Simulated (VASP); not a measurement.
Calculation: PBEsol GGA, VASP's PBE PAW potentials (set 64) (plane waves; VASP 6.6.1).

VASP ran on this input.

**KPOINTS**
```
Automatic mesh
0
Gamma
10 10 10
0 0 0
```

POSCAR:
```
Ba
1
   -2.4474838059     2.4474838059     2.4474838059
    2.4474838059    -2.4474838059     2.4474838059
    2.4474838059     2.4474838059    -2.4474838059
Ba
1
Direct
  0.0000000000   0.0000000000   0.0000000000
```

INCAR:
```
ALGO = Normal
EDIFF = 1E-7
ENCUT = 480
GGA = PS
ISIF = 2
ISMEAR = 1
LASPH = .TRUE.
LCHARG = .FALSE.
LMAXMIX = 4
LREAL = .FALSE.
LWAVE = .FALSE.
NELM = 100
PREC = Accurate
SIGMA = 0.1
SYSTEM = Ba
```

POTCAR, in this order: Ba_sv (PBE.64 set). Program: vasp_std.

The resulting files:

File OUTCAR:
```
 ion  position               nearest neighbor table
   1  0.000  0.000  0.000-
  LATTYP: Found a body centered cubic cell.
 ALAT       =     4.8949676118
 Subroutine PRICEL returns:
 Original cell was already a primitive cell.
 Subroutine GETGRP returns: Found 48 space group operations
The static configuration has the point symmetry O_h .
The dynamic configuration has the point symmetry O_h .
 Subroutine INISYM returns: Found 48 space group operations
 Subroutine IBZKPT returns following result:
 Found     47 irreducible k-points:

 Following reciprocal coordinates:
            Coordinates               Weight
  0.000000  0.000000  0.000000      1.000000
  0.100000  0.000000  0.000000     12.000000
  0.200000  0.000000  0.000000     12.000000
  0.300000  0.000000  0.000000     12.000000
  0.400000  0.000000  0.000000     12.000000
  0.500000  0.000000  0.000000      6.000000
  0.100000  0.100000  0.000000     24.000000
  0.200000  0.100000 -0.000000     48.000000
  0.300000  0.100000  0.000000     48.000000
  0.400000  0.100000  0.000000     48.000000
  0.200000  0.200000  0.000000     24.000000
  0.300000  0.200000  0.000000     48.000000
  0.400000  0.200000 -0.000000     24.000000
  0.300000  0.300000  0.000000     24.000000
  0.100000  0.100000  0.100000      8.000000
  0.200000  0.100000  0.100000     24.000000
  0.300000  0.100000  0.100000     24.000000
  0.400000  0.100000  0.100000     12.000000
 -0.100000  0.100000  0.100000      6.000000
  0.200000  0.200000  0.100000     24.000000
  0.300000  0.200000  0.100000     48.000000
 -0.200000  0.200000  0.100000     24.000000
  0.300000  0.300000  0.100000      8.000000
 -0.300000  0.300000  0.100000     24.000000
 -0.200000  0.300000  0.100000     24.000000
...
```

**OSZICAR**
```
       N       E                     dE             d eps       ncg     rms          rms(c)
DAV:   1     0.547125162154E+02    0.54713E+02   -0.41849E+03   846   0.864E+02
DAV:   2     0.993112484306E-01   -0.54613E+02   -0.54001E+02  1029   0.147E+02
DAV:   3    -0.208373771694E+01   -0.21830E+01   -0.21668E+01  1027   0.342E+01
DAV:   4    -0.214942288958E+01   -0.65685E-01   -0.65462E-01  1370   0.527E+00
DAV:   5    -0.215008427929E+01   -0.66139E-03   -0.66131E-03  1109   0.366E-01    0.175E+00
DAV:   6    -0.214804711765E+01    0.20372E-02   -0.31780E-03  1205   0.642E-01    0.103E+00
DAV:   7    -0.214694816263E+01    0.10990E-02   -0.63040E-03  1039   0.889E-01    0.438E-02
DAV:   8    -0.214705258643E+01   -0.10442E-03   -0.27574E-04  1286   0.116E-01    0.137E-02
DAV:   9    -0.214705506417E+01   -0.24777E-05   -0.46650E-06  1159   0.206E-02    0.428E-03
DAV:  10    -0.214705501562E+01    0.48546E-07   -0.31514E-07  1256   0.430E-03
   1 F= -.21470550E+01 E0= -.21467716E+01  d E =-.850134E-03
```

OUTCAR:
```
------------------------ aborting loop because EDIFF is reached ----------------------------------------
  FORCE on cell =-STRESS in cart. coord.  units (eV):
  Direction    XX          YY          ZZ          XY          YZ          ZX
  --------------------------------------------------------------------------------------
  Total        0.0026093      0.0026093      0.0026093      0.0000000      0.0000000     -0.0000000
  in kB        0.0712876      0.0712876      0.0712876      0.0000000      0.0000000     -0.0000000
  external PRESSURE =       0.0712876 kB  Pullay stress =       0.0000000 kB
  volume of cell :       58.64
      direct lattice vectors                 reciprocal lattice vectors
    -2.447483806  2.447483806  2.447483806     0.000000000  0.204291444  0.204291444
     2.447483806 -2.447483806  2.447483806     0.204291444  0.000000000  0.204291444
     2.447483806  2.447483806 -2.447483806     0.204291444  0.204291444  0.000000000
 POSITION                                       TOTAL-FORCE (eV/Angst)
 -----------------------------------------------------------------------------------
      0.00000      0.00000      0.00000        -0.000000      0.000000      0.000000
 -----------------------------------------------------------------------------------
    total drift:                               -0.000000     -0.000000      0.000000
  FREE ENERGIE OF THE ION-ELECTRON SYSTEM (eV)
  ---------------------------------------------------
  free  energy   TOTEN  =        -2.1470550156 eV

  energy  without entropy=       -2.1462048812  energy(sigma->0) =       -2.14677164
```
(Selected blocks of OUTCAR.)

File OUTCAR:
```
 val. band max:        1.6992569007   @ k =  -0.4000   0.4000   0.3000

 cond. band min:       1.7444093847   @ k =   0.3000   0.3000   0.0000


 Fermi energy:         1.7373410259

 k-point     1 :       0.0000    0.0000    0.0000
  band No.  band energies     occupation
      1     -26.9642      2.00000
      2     -11.8486      2.00000
      3     -11.8486      2.00000
      4     -11.8486      2.00000
      5      -1.0257      2.00000
      6       3.6659     -0.00000
      7       3.6659     -0.00000
      8       3.6659     -0.00000
      9       5.2023      0.00000

 k-point     2 :       0.1000    0.0000    0.0000
  band No.  band energies     occupation
      1     -26.9585      2.00000
      2     -11.9094      2.00000
      3     -11.8669      2.00000
      4     -11.8491      2.00000
      5      -0.8222      2.00000
      6       3.5018     -0.00000
      7       3.5722     -0.00000
      8       3.8747      0.00000
      9       4.9543      0.00000

 k-point     3 :       0.2000    0.0000    0.0000
  band No.  band energies     occupation
      1     -26.9437      2.00000
      2     -12.0630      2.00000
      3     -11.9143      2.00000
      4     -11.8503      2.00000
      5      -0.2796      2.00000
      6       3.1386     -0.00000
      7       3.1931     -0.00000
      8       4.4854      0.00000
      9       4.8451      0.00000

 k-point     4 :       0.3000    0.0000    0.0000
  band No.  band energies     occupation
      1     -26.9252      2.00000
      2     -12.2431      2.00000
      3     -11.9717      2.00000
      4     -11.8519      2.00000
      5       0.3726      2.00000
      6       2.7749     -0.00000
      7       2.8506     -0.00000
      8       5.0609      0.00000
      9       5.3732      0.00000

 k-point     5 :       0.4000    0.0000    0.0000
  band No.  band energies     occupation
      1     -26.9101      2.00000
      2     -12.3820      2.00000
      3     -12.0173      2.00000
...
```

Unless said otherwise, spin-orbit coupling is left out, though it shifts the bands of the heavy elements here.

The compound is Ba in the bcc structure. It was relaxed first, which changed the volume by -7 %.
